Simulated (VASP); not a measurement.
# Sc2I with vdW-DF-cx: from relaxation to properties, part 5 of 6

Aim: relax Sc2I, then compute properties on the relaxed cell. The cell is invented: other elements were put on sites of a known structure type. It may not be a known or stable phase. The atoms of the start are displaced at random from the sites of a P-3m1 cell.

VASP 6.6.1, plane waves and PAW; the level of theory is named at each step.

Still holding for the runs below: This run has no spin polarisation. Its electron count is odd, so without a moment it is a metal by construction. The k-mesh is coarse for a metal.

So far. Step 10 (Volume scan with vdW-DF-cx, volume scale 1): The run ends at a pressure of -0.02 GPa, with forces up to 0.026 eV/Å.

## 11. Volume scan with vdW-DF-cx, volume scale 1.02

Level of this step: vdW-DF-cx; plane waves and PAW (Sc_sv, I); invented cell (VASP).

Contents of INCAR:

```
SYSTEM = Sc2I
PREC = Accurate
ENCUT = 400
EDIFF = 1E-06
NELM = 100
ISMEAR = -1
SIGMA = 0.05
LREAL = .FALSE.
ALGO = Normal
GGA = CX
AGGAC = 0
LUSE_VDW = .TRUE.
LASPH = .TRUE.
NBANDS = 20
LORBIT = 11
LWAVE = .FALSE.
LCHARG = .FALSE.
ISIF = 2
```

Contents of POSCAR:

```
Sc2I
1.0
    3.6249943777      0.0000000000      0.0000000000
   -1.8124971888      3.1393372223      0.0000000000
    0.0000000000      0.0000000000      6.8541833873
Sc I
2 1
Direct
    0.6666666670      0.3333333330      0.8310881260
    0.3333333330      0.6666666670      0.1689118740
    0.0000000000      0.0000000000      0.5000000000
```

Contents of KPOINTS:

```
Automatic mesh
0
Gamma
6 6 3
0 0 0
```

Potentials, in the order of the species: Sc_sv and I (PBE family, release 64).

Launch:

```console
$ mpirun -np 1 vasp_std
```

Output:

```text
[... set-up lines as in an earlier step ...]
 entering main loop
       N       E                     dE             d eps       ncg     rms          rms(c)
DAV:   1     0.400123433269E+03    0.40012E+03   -0.11900E+04   704   0.115E+03
DAV:   2     0.161314134711E+02   -0.38399E+03   -0.37727E+03   952   0.565E+02
DAV:   3    -0.939368479425E+01   -0.25525E+02   -0.24601E+02  1116   0.162E+02
DAV:   4    -0.103453298079E+02   -0.95165E+00   -0.94220E+00  1096   0.250E+01
[...]
DAV:  11    -0.846859243926E+01    0.13998E-03   -0.10704E-03   948   0.376E-01    0.242E-02
DAV:  12    -0.846859013528E+01    0.23040E-05   -0.39476E-05  1104   0.639E-02    0.877E-03
DAV:  13    -0.846859013056E+01    0.47135E-08   -0.24984E-06   796   0.164E-02
   1 F= -.84685901E+01 E0= -.84548810E+01  d E =-.274183E-01
```

Wall time 30 s (1 MPI rank of Intel Xeon 6975P-C (Granite Rapids), shared host); peak memory 0.35 GiB.

Parts of OUTCAR (step 11):

```text
  Total       -0.4979580     -0.4979580     -0.5299666     -0.0000000     -0.0000000      0.0000000
  in kB      -10.2282712    -10.2282713    -10.8857435     -0.0000000     -0.0000000      0.0000000
  external PRESSURE =     -10.4474287 kB  Pullay stress =       0.0000000 kB

 POSITION                                       TOTAL-FORCE (eV/Angst)
 -----------------------------------------------------------------------------------
      1.81250      1.04645      5.69643        -0.000000     -0.000000      0.051092
     -0.00000      2.09289      1.15775         0.000000      0.000000     -0.051092
      0.00000      0.00000      3.42709         0.000000      0.000000     -0.000000
 -----------------------------------------------------------------------------------
    total drift:                                0.000000      0.000000      0.000000

  FREE ENERGIE OF THE ION-ELECTRON SYSTEM (eV)
  ---------------------------------------------------
  free  energy   TOTEN  =        -8.4685901306 eV

  energy  without entropy=       -8.4411718338  energy(sigma->0) =       -8.45488098

[... 1 part as in an earlier step ...]

[... 2 further parts left out ...]
[key lines of the parts left out:]
E-fermi :   5.7318
```

The pressure falls from -0.02 to -1.04 GPa.

The run ends at a pressure of -1.04 GPa, with forces up to 0.051 eV/Å.

## 12. Volume scan with vdW-DF-cx, volume scale 1.04

INCAR is that of step 11.

Contents of POSCAR:

```
Sc2I
1.0
    3.6485339618      0.0000000000      0.0000000000
   -1.8242669809      3.1597231002      0.0000000000
    0.0000000000      0.0000000000      6.8986923188
Sc I
2 1
Direct
    0.6666666670      0.3333333330      0.8310881260
    0.3333333330      0.6666666670      0.1689118740
    0.0000000000      0.0000000000      0.5000000000
```

KPOINTS is that of step 11.

Launch:

```console
$ mpirun -np 1 vasp_std
```

Output:

```text
[... set-up lines as in an earlier step ...]
 entering main loop
       N       E                     dE             d eps       ncg     rms          rms(c)
DAV:   1     0.399757251818E+03    0.39976E+03   -0.11915E+04   696   0.115E+03
DAV:   2     0.190681691803E+02   -0.38069E+03   -0.37366E+03   912   0.550E+02
DAV:   3    -0.916486967814E+01   -0.28233E+02   -0.27318E+02  1080   0.163E+02
DAV:   4    -0.103454195353E+02   -0.11805E+01   -0.11660E+01  1112   0.251E+01
[...]
DAV:  11    -0.845474094392E+01    0.15471E-03   -0.12127E-03   960   0.391E-01    0.262E-02
DAV:  12    -0.845473782255E+01    0.31214E-05   -0.45105E-05  1104   0.702E-02    0.852E-03
DAV:  13    -0.845473792652E+01   -0.10397E-06   -0.25279E-06   784   0.165E-02
   1 F= -.84547379E+01 E0= -.84412367E+01  d E =-.270024E-01
```

It took 34 s on 1 MPI rank; peak memory 0.35 GiB.

From OUTCAR (step 12):

```text
  Total       -0.9618594     -0.9618594     -1.0115372      0.0000000      0.0000000      0.0000000
  in kB      -19.3770634    -19.3770635    -20.3778451      0.0000000      0.0000000      0.0000000
  external PRESSURE =     -19.7106573 kB  Pullay stress =       0.0000000 kB

 POSITION                                       TOTAL-FORCE (eV/Angst)
 -----------------------------------------------------------------------------------
      1.82427      1.05324      5.73342         0.000000     -0.000000      0.076711
     -0.00000      2.10648      1.16527        -0.000000      0.000000     -0.076711
      0.00000      0.00000      3.44935         0.000000      0.000000      0.000000
 -----------------------------------------------------------------------------------
    total drift:                                0.000000      0.000000      0.000000

  FREE ENERGIE OF THE ION-ELECTRON SYSTEM (eV)
  ---------------------------------------------------
  free  energy   TOTEN  =        -8.4547379265 eV

  energy  without entropy=       -8.4277354893  energy(sigma->0) =       -8.44123671

[... 1 part as in an earlier step ...]

[... 2 further parts left out ...]
[key lines of the parts left out:]
E-fermi :   5.5738
```

The pressure falls from -1.04 to -1.97 GPa.

The run ends at a pressure of -1.97 GPa, with forces up to 0.077 eV/Å.

## 13. Volume scan with vdW-DF-cx, volume scale 1.06

A prediction first. A parabola through the 6 pressures of evenly scaled cells so far, P = -0.02 -54.2 t +115 t² GPa with t = ln(V/V₁) and V₁ the volume at scale 1, gives -2.79 GPa at t = +0.0583.

INCAR is that of step 12.

Contents of POSCAR:

```
Sc2I
1.0
    3.6717736582      0.0000000000      0.0000000000
   -1.8358868291      3.1798492676      0.0000000000
    0.0000000000      0.0000000000      6.9426342189
Sc I
2 1
Direct
    0.6666666670      0.3333333330      0.8310881260
    0.3333333330      0.6666666670      0.1689118740
    0.0000000000      0.0000000000      0.5000000000
```

KPOINTS is that of step 12.

Launch:

```console
$ mpirun -np 1 vasp_std
```

Output:

```text
[... set-up lines as in an earlier step ...]
 entering main loop
       N       E                     dE             d eps       ncg     rms          rms(c)
DAV:   1     0.410078144315E+03    0.41008E+03   -0.11727E+04   688   0.114E+03
DAV:   2     0.128938320457E+02   -0.39718E+03   -0.39018E+03  1016   0.565E+02
DAV:   3    -0.956280520024E+01   -0.22457E+02   -0.21930E+02  1080   0.154E+02
DAV:   4    -0.103615069614E+02   -0.79870E+00   -0.78917E+00  1120   0.226E+01
[...]
DAV:  11    -0.843239997166E+01    0.20711E-03   -0.15689E-03   960   0.427E-01    0.283E-02
DAV:  12    -0.843239670118E+01    0.32705E-05   -0.51584E-05  1136   0.765E-02    0.862E-03
DAV:  13    -0.843239692240E+01   -0.22122E-06   -0.27880E-06   808   0.168E-02
   1 F= -.84323969E+01 E0= -.84190729E+01  d E =-.266480E-01
```

The job ended after 28 s (1 MPI rank; peak memory 0.35 GiB).

Parts of OUTCAR (step 13):

```text
  Total       -1.3976251     -1.3976251     -1.4653636     -0.0000000      0.0000000      0.0000000
  in kB      -27.6245084    -27.6245084    -28.9633816     -0.0000000      0.0000000      0.0000000
  external PRESSURE =     -28.0707995 kB  Pullay stress =       0.0000000 kB

 POSITION                                       TOTAL-FORCE (eV/Angst)
 -----------------------------------------------------------------------------------
      1.83589      1.05995      5.76994         0.000000     -0.000000      0.102056
     -0.00000      2.11990      1.17269        -0.000000      0.000000     -0.102056
      0.00000      0.00000      3.47132         0.000000      0.000000      0.000000
 -----------------------------------------------------------------------------------
    total drift:                                0.000000      0.000000      0.000000

  FREE ENERGIE OF THE ION-ELECTRON SYSTEM (eV)
  ---------------------------------------------------
  free  energy   TOTEN  =        -8.4323969224 eV

  energy  without entropy=       -8.4057489715  energy(sigma->0) =       -8.41907295

[... 1 part as in an earlier step ...]

[... 2 further parts left out ...]
[key lines of the parts left out:]
E-fermi :   5.4210
```

The pressure falls from -1.97 to -2.81 GPa. The parabola predicted -2.79 GPa, +0.02 GPa off.

## 14. The series together

Times are for 1 MPI rank of Intel Xeon 6975P-C (Granite Rapids), shared host. Results by setting:

```
no.  volume scale  energy above the lowest point (meV/atom)  pressure (GPa)  time  memory (GiB)
  1          0.94                                     18.02           3.774  30 s          0.35
  2          0.96                                      7.91           2.378  29 s          0.36
  3          0.98                                      2.05           1.118  30 s          0.36
  4             1                                         0        -0.01824  28 s          0.36
  5          1.02                                      1.43          -1.045  30 s          0.35
  6          1.04                                      5.98          -1.971  34 s          0.35
  7          1.06                                     13.36          -2.807  28 s          0.35
```

## 15. Fit for vdW-DF-cx

This step: Birch-Murnaghan fit, vdW-DF-cx; plane waves and PAW; invented cell (VASP 6.6.1).

Derived from the runs above.

This step gave:

```yaml
pressure_derivative_of_the_bulk_modulus: 4.000
r_m_s_error_of_the_fit: 3.72e-6 eV/atom
minimum_inside_the_sampled_range: yes
bulk_modulus: 54.02 GPa
equilibrium_volume_of_the_fit: 25.53 Å³/atom
```

Energy above the fitted minimum against volume:

```csv
volume (Å³/atom),energy above the fitted minimum (eV/atom)
23.96,0.0180
24.47,0.00792
24.98,0.00206
25.49,3.2e-6
26.00,0.00143
26.51,0.00598
27.02,0.0134
```

The fitted volume lies +0.15 % from the relaxed one. At a finite cutoff and mesh the minimum of the energy and the zero of the stress don't quite coincide, and the relaxation stops at a threshold. The atoms bear forces along the scan, since they were held; freeing them would lower the modulus.

## 16. Optical spectrum (vdW-DF-cx)

This step: vdW-DF-cx; plane waves and PAW (Sc_sv, I); invented cell (VASP 6.6.1).

LOPTICS sums transitions from filled to empty bands. The mesh is finer than in the run before. NBANDS is raised for it.

Edit INCAR of step 13 so:

```diff
@@ -13,3 +13,3 @@
 LASPH = .TRUE.
-NBANDS = 20
+NBANDS = 38
 LORBIT = 11
@@ -17,2 +17,4 @@
 LCHARG = .FALSE.
-ISIF = 2
+LOPTICS = .TRUE.
+NEDOS = 1500
+CSHIFT = 0.1
```

Contents of POSCAR:

```
Sc2I
1.0
    3.6011450400      0.0000000000      0.0000000000
   -1.8005725200      3.1186830900      0.0000000000
    0.0000000000      0.0000000000      6.8090887700
Sc I
2 1
Direct
    0.6666666670      0.3333333330      0.8310881260
    0.3333333330      0.6666666670      0.1689118740
    0.0000000000      0.0000000000      0.5000000000
```

Contents of KPOINTS:

```
Automatic mesh
0
Gamma
9 9 4
0 0 0
```

Launch:

```console
$ mpirun -np 1 vasp_std
```

Output:

```text
[... set-up lines as in an earlier step ...]
 entering main loop
       N       E                     dE             d eps       ncg     rms          rms(c)
DAV:   1     0.300146173321E+03    0.30015E+03   -0.10637E+04  3316   0.606E+02
DAV:   2     0.420357406722E+01   -0.29594E+03   -0.28234E+03  3268   0.249E+02
DAV:   3    -0.978254986262E+01   -0.13986E+02   -0.13577E+02  4190   0.631E+01
DAV:   4    -0.103348505613E+02   -0.55230E+00   -0.55116E+00  5140   0.125E+01
DAV:   5    -0.103409927843E+02   -0.61422E-02   -0.61417E-02  4398   0.149E+00    0.888E+00
DAV:   6    -0.875174853490E+01    0.15892E+01   -0.10925E+00  5162   0.111E+01    0.337E+00
DAV:   7    -0.849355378992E+01    0.25819E+00   -0.33574E-01  4864   0.399E+00    0.137E+00
DAV:   8    -0.848016520700E+01    0.13389E-01   -0.61832E-02  4848   0.235E+00    0.555E-01
DAV:   9    -0.847974778669E+01    0.41742E-03   -0.69438E-03  4830   0.634E-01    0.246E-01
DAV:  10    -0.847959461238E+01    0.15317E-03   -0.17805E-03  4766   0.378E-01    0.948E-02
DAV:  11    -0.847954640661E+01    0.48206E-04   -0.20101E-04  4970   0.151E-01    0.135E-02
DAV:  12    -0.847954786401E+01   -0.14574E-05   -0.16160E-05  4246   0.244E-02    0.627E-03
DAV:  13    -0.847954783865E+01    0.25360E-07   -0.81710E-07  3146   0.737E-03
   1 F= -.84795478E+01 E0= -.84662389E+01  d E =-.266178E-01
 optical routines
 imaginary and real dielectric function
 recalculating local potential from charge density
 direction            1
 direction            2
 direction            3
```

Elapsed: 55 s, on 1 MPI rank; peak memory 0.46 GiB.

From OUTCAR (step 16):

```text
   k-points           NKPTS =     43   k-points in BZ     NKDIM =     43   number of bands    NBANDS=     38

   NELECT =      29.0000    total number of electrons

 E-fermi :   5.8849

 k-point     1 :       0.0000    0.0000    0.0000
  band No.  band energies     occupation
    ...
     10      -0.5446      2.00000
     11       2.4801      2.00000
     12       3.7380      2.00000
     13       3.7380      2.00000
     14       5.4458      1.99969
     15       6.8489      0.00000
     16       6.8489      0.00000
     17       7.1439      0.00000
     18       7.1439      0.00000
     19       7.3903      0.00000
    ...

  Total       -0.0477728     -0.0477728     -0.0172441     -0.0000000     -0.0000000      0.0000000
  in kB       -1.0008992     -1.0008992     -0.3612861     -0.0000000     -0.0000000      0.0000000
  external PRESSURE =      -0.7876948 kB  Pullay stress =       0.0000000 kB

 POSITION                                       TOTAL-FORCE (eV/Angst)
 -----------------------------------------------------------------------------------
      1.80057      1.03956      5.65895         0.000000     -0.000000      0.031101
     -0.00000      2.07912      1.15014        -0.000000      0.000000     -0.031101
      0.00000      0.00000      3.40454        -0.000000      0.000000      0.000000
 -----------------------------------------------------------------------------------
    total drift:                                0.000000      0.000000      0.000000

  FREE ENERGIE OF THE ION-ELECTRON SYSTEM (eV)
  ---------------------------------------------------
  free  energy   TOTEN  =        -8.4795478386 eV

  energy  without entropy=       -8.4529300202  energy(sigma->0) =       -8.46623893

Total vdW correction in eV:      4.8313564

Total vdW correction in eV:      4.8313564

 plasma frequency squared (from intraband transitions) (eV^2)
  --------------------------------------------------------------------------------------
         NaN         NaN         NaN
         NaN         NaN         NaN
         NaN         NaN         NaN

[... 7 parts as in an earlier step ...]

[... 9 further parts left out ...]
```

These are independent-particle spectra without excitons or local fields, and fine structure depends on the mesh and on CSHIFT. The intraband (Drude) part is not in this spectrum.

This step gave:

| Property | Result |
| --- | --- |
| bands | 38 |
| irreducible k-points | 43 |
| free energy (TOTEN) | -8.480 eV |
| energy at zero smearing | -8.466 eV |
| Fermi energy | 5.885 eV |
| pressure | -0.07877 GPa |

The imaginary dielectric function has structure finer than the step of the table below, so its rows give means over 1 eV, whole bins alone (the curve runs from 0 to 25.0 eV). Peaks (eV: height): xx 0.5: 23.2, 4.3: 11.1; zz 0.6: 30.9, 6.2: 11.9.

Imaginary dielectric function against photon energy; means over each step:

| photon energy (eV) | xx | zz |
| --- | --- | --- |
| 1 | 16.3 | 23.5 |
| 2 | 10.8 | 17.4 |
| 3 | 7.66 | 9.20 |
| 4 | 8.86 | 6.19 |
| 5 | 6.45 | 6.28 |
| 6 | 5.68 | 8.82 |
| 7 | 3.97 | 6.48 |
| 8 | 3.86 | 3.38 |
| 9 | 4.24 | 1.64 |
| 10 | 2.29 | 1.56 |
| 11 | 1.57 | 1.78 |
| 12 | 1.15 | 1.10 |
| 13 | 0.784 | 0.927 |
| 14 | 0.493 | 0.460 |
| 15 | 0.342 | 0.319 |
| 16 | 0.260 | 0.256 |
| 17 | 0.296 | 0.170 |
| 18 | 0.151 | 0.163 |
| 19 | 0.0993 | 0.106 |
| 20 | 0.0853 | 0.0814 |
| 21 | 0.0771 | 0.0515 |
| 22 | 0.0254 | 0.0279 |
| 23 | 0.0297 | 0.0155 |
| 24 | 0.0170 | 0.0113 |

Table of real dielectric function by photon energy:

| photon energy (eV) | xx | zz |
| --- | --- | --- |
| 0.0 | 50.1 | 46.7 |
| 0.5 | 23.0 | 39.4 |
| 1.0 | 11.8 | 17.1 |
| 1.5 | 7.57 | 9.04 |
| 2.0 | 4.93 | 5.05 |
| 2.5 | 3.94 | -0.315 |
| 3.0 | 4.34 | 0.524 |
| 3.5 | 3.83 | 0.204 |
| 4.0 | 4.26 | 1.27 |
| 4.5 | -0.769 | 2.00 |
| 5.0 | 1.10 | 2.81 |
| 5.5 | -0.213 | 2.31 |
| 6.0 | 0.567 | 4.51 |
| 6.5 | -1.12 | -2.64 |
| 7.0 | -0.468 | -2.99 |
| 7.5 | -0.109 | -3.39 |
| 8.0 | 0.536 | -3.61 |
| 8.5 | -0.804 | -2.56 |
| 9.0 | 0.0105 | -1.66 |
| 9.5 | -2.19 | -1.30 |
| 10.0 | -2.27 | -0.573 |
| 10.5 | -1.46 | -0.544 |
| 11.0 | -0.797 | -1.25 |
| 11.5 | -1.23 | -1.15 |
| 12.0 | -1.07 | -0.664 |
| 12.5 | -0.833 | -0.803 |
| 13.0 | -0.758 | -0.765 |
| 13.5 | -0.584 | -0.777 |
| 14.0 | -0.358 | -0.492 |
| 14.5 | -0.288 | -0.369 |
| 15.0 | -0.192 | -0.126 |
| 15.5 | -0.0199 | -0.109 |
| 16.0 | 0.0515 | -8.1e-4 |
| 16.5 | 0.198 | 0.0727 |
| 17.0 | 0.220 | 0.179 |
| 17.5 | 0.174 | 0.259 |
| 18.0 | 0.273 | 0.296 |
| 18.5 | 0.348 | 0.339 |
| 19.0 | 0.446 | 0.413 |
| 19.5 | 0.495 | 0.461 |
| 20.0 | 0.532 | 0.529 |
| 20.5 | 0.618 | 0.560 |
| 21.0 | 0.600 | 0.600 |
| 21.5 | 0.660 | 0.663 |
| 22.0 | 0.722 | 0.707 |
| 22.5 | 0.782 | 0.763 |
| 23.0 | 0.831 | 0.814 |
| 23.5 | 0.864 | 0.863 |
| 24.0 | 0.915 | 0.917 |
| 24.5 | 0.974 | 0.972 |

[end of part 5 of 6]

[Lines on the potential files, build, host, timing and source positions are cut from VASP's logs without a mark.]

[Logs are printed without paths, hosts, clocks, repeated set-up lines and the standing remarks that a program may print on its own settings, such as how far it seeks lower states.]

[Hosts, paths, dates, database ids (printed as entryN), source tags and the programs' standing remarks are cut or masked in the printed files.]

[A measured line is paired with the nearest computed mode of its activity, which favours agreement.]

[In band tables of VASP the shares of atoms and orbitals are scaled to a sum of 1 inside the atoms' spheres.]
